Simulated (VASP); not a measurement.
# GdPd3 with r2SCAN + rVV10 + U: from relaxation to properties, part 7 of 23

Aim: relax GdPd3 with r2SCAN + rVV10 + U, compute its properties on that cell and hold them against experiment. The start is a cell from a database of measured crystal structures.

VASP 6.6.1, plane waves and PAW; the level of theory is named at each step.

So far. Step 4 (Magnetic order: antiferromagnetic, q = (1/2, 1/2, 1/2)): The energy lies -7.0 meV an atom from the first pattern. The run ends antiferromagnetic with a largest moment of 6.86 μB, and the mesh shows no gap.

The database entry behind the starting cell differs from later determinations by our own check (about 0.3 % short), so it need not match the best structure at ambient conditions.

## (5) Magnetic order: antiferromagnetic, q = (1/2, 1/2, 0)

Level of this step: r2SCAN with rVV10, DFT+U (Gd f 5 eV), spin-polarised from an antiferromagnetic start; plane waves and PAW (Gd, Pd) (VASP).

Next, a pattern with opposite moments, which needs a doubled cell; q is given in the reciprocal vectors of the primitive cell.

The input, INCAR:

```
SYSTEM = GdPd3
PREC = Accurate
ENCUT = 450
EDIFF = 1E-06
NELM = 150
ISMEAR = 1
SIGMA = 0.2
LREAL = .FALSE.
ALGO = Normal
METAGGA = R2SCAN
LUSE_VDW = .TRUE.
IVDW_NL = 2
BPARAM = 11.95
CPARAM = 0.0093
LASPH = .TRUE.
NBANDS = 63
ISPIN = 2
MAGMOM = 7 -7 0 0 0 0 0 0
LDAU = .TRUE.
LDAUTYPE = 2
LDAUL = 3 -1
LDAUU = 5 0
LDAUJ = 0 0
LDAUPRINT = 1
LMAXMIX = 6
AMIX = 0.2
BMIX = 1E-04
AMIX_MAG = 0.8
BMIX_MAG = 1E-04
LORBIT = 11
LWAVE = .FALSE.
LCHARG = .FALSE.
KPAR = 8
ISIF = 2
```

The input, POSCAR:

```
GdPd3
1.0
    8.1600000000      0.0000000000      0.0000000000
    4.0800000000      4.0800000000      0.0000000000
    0.0000000000      0.0000000000      4.0800000000
Gd Pd
2 6
Direct
    0.0000000000      0.0000000000      0.0000000000
    0.5000000000      0.0000000000      0.0000000000
    0.7500000000      0.5000000000      0.5000000000
    0.2500000000      0.5000000000      0.5000000000
    0.2500000000      0.0000000000      0.5000000000
    0.7500000000      0.0000000000      0.5000000000
    0.0000000000      0.5000000000      0.0000000000
    0.5000000000      0.5000000000      0.0000000000
```

The input, KPOINTS:

```
Automatic mesh
0
Gamma
6 6 6
0 0 0
```

PAW data sets: Gd and Pd (PBE family, release 64).

Command:

```
> mpirun -np 8 vasp_std
```

Output:

```text
[... set-up lines as in an earlier step ...]
 entering main loop
       N       E                     dE             d eps       ncg     rms          rms(c)
Total rVV10 correction in eV:      2.6545600   121.6071383
Total rVV10 correction in eV:      2.6545600   121.6071383
Total rVV10 correction in eV:      2.6545600   121.6071383
Total rVV10 correction in eV:      2.6545600   121.6071383
Total rVV10 correction in eV:      2.6545600   121.6071383
Total rVV10 correction in eV:      2.6545600   121.6071383
Total rVV10 correction in eV:      2.6545600   121.6071383
Total rVV10 correction in eV:      2.6545600   121.6071383
DAV:   1     0.622922563658E+03    0.62292E+03   -0.35373E+04 16711   0.671E+03
DAV:   2    -0.867268210113E+02   -0.70965E+03   -0.63893E+03 18595   0.912E+02
DAV:   3    -0.225396630914E+03   -0.13867E+03   -0.12941E+03 16972   0.248E+02
DAV:   4    -0.241127595390E+03   -0.15731E+02   -0.15483E+02 20010   0.747E+01
DAV:   5    -0.243883020373E+03   -0.27554E+01   -0.27427E+01 19858   0.273E+01    0.890E+01
Total rVV10 correction in eV:      2.5717876   121.6071363
Total rVV10 correction in eV:      2.5717876   121.6071363
Total rVV10 correction in eV:      2.5717876   121.6071363
Total rVV10 correction in eV:      2.5717876   121.6071363
Total rVV10 correction in eV:      2.5717876   121.6071363
Total rVV10 correction in eV:      2.5717876   121.6071363
Total rVV10 correction in eV:      2.5717876   121.6071363
Total rVV10 correction in eV:      2.5717876   121.6071363
DAV:   6    -0.221598503514E+03    0.22285E+02   -0.42684E+01 15691   0.288E+02    0.809E+01
Total rVV10 correction in eV:      2.5697849   121.6071359
Total rVV10 correction in eV:      2.5697849   121.6071359
Total rVV10 correction in eV:      2.5697849   121.6071359
Total rVV10 correction in eV:      2.5697849   121.6071359
Total rVV10 correction in eV:      2.5697849   121.6071359
Total rVV10 correction in eV:      2.5697849   121.6071359
Total rVV10 correction in eV:      2.5697849   121.6071359
Total rVV10 correction in eV:      2.5697849   121.6071359
DAV:   7    -0.223226483753E+03   -0.16280E+01   -0.92413E+00 19952   0.526E+01    0.653E+01
Total rVV10 correction in eV:      2.5746576   121.6082232
Total rVV10 correction in eV:      2.5746576   121.6082232
Total rVV10 correction in eV:      2.5746576   121.6082232
Total rVV10 correction in eV:      2.5746576   121.6082232
Total rVV10 correction in eV:      2.5746576   121.6082232
Total rVV10 correction in eV:      2.5746576   121.6082232
Total rVV10 correction in eV:      2.5746576   121.6082232
Total rVV10 correction in eV:      2.5746576   121.6082232
DAV:   8    -0.223457180722E+03   -0.23070E+00   -0.34461E+00 18661   0.429E+01    0.445E+01
Total rVV10 correction in eV:      2.5631614   121.6085262
Total rVV10 correction in eV:      2.5631614   121.6085262
Total rVV10 correction in eV:      2.5631614   121.6085262
Total rVV10 correction in eV:      2.5631614   121.6085262
Total rVV10 correction in eV:      2.5631614   121.6085262
Total rVV10 correction in eV:      2.5631614   121.6085262
Total rVV10 correction in eV:      2.5631614   121.6085262
Total rVV10 correction in eV:      2.5631614   121.6085262
DAV:   9    -0.223449029253E+03    0.81515E-02   -0.14723E+00 19434   0.645E+00    0.350E+01
Total rVV10 correction in eV:      2.5549991   121.6074198
Total rVV10 correction in eV:      2.5549991   121.6074198
Total rVV10 correction in eV:      2.5549991   121.6074198
Total rVV10 correction in eV:      2.5549991   121.6074198
Total rVV10 correction in eV:      2.5549991   121.6074198
Total rVV10 correction in eV:      2.5549991   121.6074198
Total rVV10 correction in eV:      2.5549991   121.6074198
Total rVV10 correction in eV:      2.5549991   121.6074198
DAV:  10    -0.223396590032E+03    0.52439E-01   -0.32064E-01 19015   0.675E+00    0.203E+01
Total rVV10 correction in eV:      2.5473155   121.6071359
Total rVV10 correction in eV:      2.5473155   121.6071359
Total rVV10 correction in eV:      2.5473155   121.6071359
Total rVV10 correction in eV:      2.5473155   121.6071359
Total rVV10 correction in eV:      2.5473155   121.6071359
Total rVV10 correction in eV:      2.5473155   121.6071359
Total rVV10 correction in eV:      2.5473155   121.6071359
Total rVV10 correction in eV:      2.5473155   121.6071359
DAV:  11    -0.223459637306E+03   -0.63047E-01   -0.15046E-01 18544   0.662E+00    0.111E+01
Total rVV10 correction in eV:      2.5495920   121.6071359
Total rVV10 correction in eV:      2.5495920   121.6071359
Total rVV10 correction in eV:      2.5495920   121.6071359
Total rVV10 correction in eV:      2.5495920   121.6071359
Total rVV10 correction in eV:      2.5495920   121.6071359
Total rVV10 correction in eV:      2.5495920   121.6071359
Total rVV10 correction in eV:      2.5495920   121.6071359
Total rVV10 correction in eV:      2.5495920   121.6071359
DAV:  12    -0.223480577317E+03   -0.20940E-01   -0.95171E-02 19761   0.247E+00    0.159E+01
Total rVV10 correction in eV:      2.5507575   121.6071359
Total rVV10 correction in eV:      2.5507575   121.6071359
Total rVV10 correction in eV:      2.5507575   121.6071359
Total rVV10 correction in eV:      2.5507575   121.6071359
Total rVV10 correction in eV:      2.5507575   121.6071359
Total rVV10 correction in eV:      2.5507575   121.6071359
Total rVV10 correction in eV:      2.5507575   121.6071359
Total rVV10 correction in eV:      2.5507575   121.6071359
DAV:  13    -0.223483036113E+03   -0.24588E-02   -0.24572E-02 19728   0.149E+00    0.110E+01
Total rVV10 correction in eV:      2.5506606   121.6071359
Total rVV10 correction in eV:      2.5506606   121.6071359
Total rVV10 correction in eV:      2.5506606   121.6071359
Total rVV10 correction in eV:      2.5506606   121.6071359
Total rVV10 correction in eV:      2.5506606   121.6071359
Total rVV10 correction in eV:      2.5506606   121.6071359
Total rVV10 correction in eV:      2.5506606   121.6071359
Total rVV10 correction in eV:      2.5506606   121.6071359
DAV:  14    -0.223483120744E+03   -0.84631E-04   -0.17768E-03 17831   0.153E-01    0.111E+01
Total rVV10 correction in eV:      2.5507671   121.6071359
Total rVV10 correction in eV:      2.5507671   121.6071359
Total rVV10 correction in eV:      2.5507671   121.6071359
Total rVV10 correction in eV:      2.5507671   121.6071359
Total rVV10 correction in eV:      2.5507671   121.6071359
Total rVV10 correction in eV:      2.5507671   121.6071359
Total rVV10 correction in eV:      2.5507671   121.6071359
Total rVV10 correction in eV:      2.5507671   121.6071359
DAV:  15    -0.223483202931E+03   -0.82187E-04   -0.30015E-04 18514   0.952E-02    0.108E+01
Total rVV10 correction in eV:      2.5507085   121.6071359
Total rVV10 correction in eV:      2.5507085   121.6071359
Total rVV10 correction in eV:      2.5507085   121.6071359
Total rVV10 correction in eV:      2.5507085   121.6071359
Total rVV10 correction in eV:      2.5507085   121.6071359
Total rVV10 correction in eV:      2.5507085   121.6071359
Total rVV10 correction in eV:      2.5507085   121.6071359
Total rVV10 correction in eV:      2.5507085   121.6071359
DAV:  16    -0.223483165743E+03    0.37188E-04   -0.24660E-03 17312   0.108E+00    0.398E+00
Total rVV10 correction in eV:      2.5505657   121.6071359
Total rVV10 correction in eV:      2.5505657   121.6071359
Total rVV10 correction in eV:      2.5505657   121.6071359
Total rVV10 correction in eV:      2.5505657   121.6071359
Total rVV10 correction in eV:      2.5505657   121.6071359
Total rVV10 correction in eV:      2.5505657   121.6071359
Total rVV10 correction in eV:      2.5505657   121.6071359
Total rVV10 correction in eV:      2.5505657   121.6071359
DAV:  17    -0.223483472765E+03   -0.30702E-03   -0.12302E-03 17888   0.198E-01    0.853E-01
Total rVV10 correction in eV:      2.5503473   121.6071359
Total rVV10 correction in eV:      2.5503473   121.6071359
Total rVV10 correction in eV:      2.5503473   121.6071359
Total rVV10 correction in eV:      2.5503473   121.6071359
Total rVV10 correction in eV:      2.5503473   121.6071359
Total rVV10 correction in eV:      2.5503473   121.6071359
Total rVV10 correction in eV:      2.5503473   121.6071359
Total rVV10 correction in eV:      2.5503473   121.6071359
DAV:  18    -0.223483416848E+03    0.55917E-04   -0.16556E-04 19078   0.181E-01    0.966E-01
Total rVV10 correction in eV:      2.5500525   121.6071359
Total rVV10 correction in eV:      2.5500525   121.6071359
Total rVV10 correction in eV:      2.5500525   121.6071359
Total rVV10 correction in eV:      2.5500525   121.6071359
Total rVV10 correction in eV:      2.5500525   121.6071359
Total rVV10 correction in eV:      2.5500525   121.6071359
Total rVV10 correction in eV:      2.5500525   121.6071359
Total rVV10 correction in eV:      2.5500525   121.6071359
DAV:  19    -0.223483357719E+03    0.59129E-04   -0.90787E-05 18639   0.162E-01    0.490E-01
Total rVV10 correction in eV:      2.5498523   121.6071359
Total rVV10 correction in eV:      2.5498523   121.6071359
Total rVV10 correction in eV:      2.5498523   121.6071359
Total rVV10 correction in eV:      2.5498523   121.6071359
Total rVV10 correction in eV:      2.5498523   121.6071359
Total rVV10 correction in eV:      2.5498523   121.6071359
Total rVV10 correction in eV:      2.5498523   121.6071359
Total rVV10 correction in eV:      2.5498523   121.6071359
DAV:  20    -0.223483344031E+03    0.13688E-04   -0.83988E-05 19332   0.123E-01    0.191E-01
Total rVV10 correction in eV:      2.5498251   121.6071359
Total rVV10 correction in eV:      2.5498251   121.6071359
Total rVV10 correction in eV:      2.5498251   121.6071359
Total rVV10 correction in eV:      2.5498251   121.6071359
Total rVV10 correction in eV:      2.5498251   121.6071359
Total rVV10 correction in eV:      2.5498251   121.6071359
Total rVV10 correction in eV:      2.5498251   121.6071359
Total rVV10 correction in eV:      2.5498251   121.6071359
DAV:  21    -0.223483347496E+03   -0.34656E-05   -0.42783E-05 18765   0.354E-02    0.268E-02
Total rVV10 correction in eV:      2.5498513   121.6071359
Total rVV10 correction in eV:      2.5498513   121.6071359
Total rVV10 correction in eV:      2.5498513   121.6071359
Total rVV10 correction in eV:      2.5498513   121.6071359
Total rVV10 correction in eV:      2.5498513   121.6071359
Total rVV10 correction in eV:      2.5498513   121.6071359
Total rVV10 correction in eV:      2.5498513   121.6071359
Total rVV10 correction in eV:      2.5498513   121.6071359
DAV:  22    -0.223483347990E+03   -0.49346E-06   -0.19135E-06  8482   0.258E-02
Total rVV10 correction in eV:      2.5498825   121.6071359
Total rVV10 correction in eV:      2.5498825   121.6071359
Total rVV10 correction in eV:      2.5498825   121.6071359
Total rVV10 correction in eV:      2.5498825   121.6071359
Total rVV10 correction in eV:      2.5498825   121.6071359
Total rVV10 correction in eV:      2.5498825   121.6071359
Total rVV10 correction in eV:      2.5498825   121.6071359
Total rVV10 correction in eV:      2.5498825   121.6071359
Total rVV10 correction in eV:      2.5498802   121.6071359
Total rVV10 correction in eV:      2.5498802   121.6071359
Total rVV10 correction in eV:      2.5498802   121.6071359
Total rVV10 correction in eV:      2.5498802   121.6071359
Total rVV10 correction in eV:      2.5498802   121.6071359
Total rVV10 correction in eV:      2.5498802   121.6071359
Total rVV10 correction in eV:      2.5498802   121.6071359
Total rVV10 correction in eV:      2.5498802   121.6071359
   1 F= -.22348335E+03 E0= -.22348313E+03  d E =-.642892E-03  mag=    -0.0000
```

Wall time 5.2 min (8 MPI ranks of Intel Xeon 6975P-C (Granite Rapids), shared host); peak memory 6.6 GiB.

(Continued in part 8 of 23.)

[Lines on the potential files, build, host, timing and source positions are cut from VASP's logs without a mark.]

[Logs are printed without paths, hosts, clocks, repeated set-up lines and the standing remarks that a program may print on its own settings, such as how far it seeks lower states.]

[Hosts, paths, dates, database ids (printed as entryN), source tags and the programs' standing remarks are cut or masked in the printed files.]

[A measured line is paired with the nearest computed mode of its activity, which favours agreement.]

[In band tables of VASP the shares of atoms and orbitals are scaled to a sum of 1 inside the atoms' spheres.]
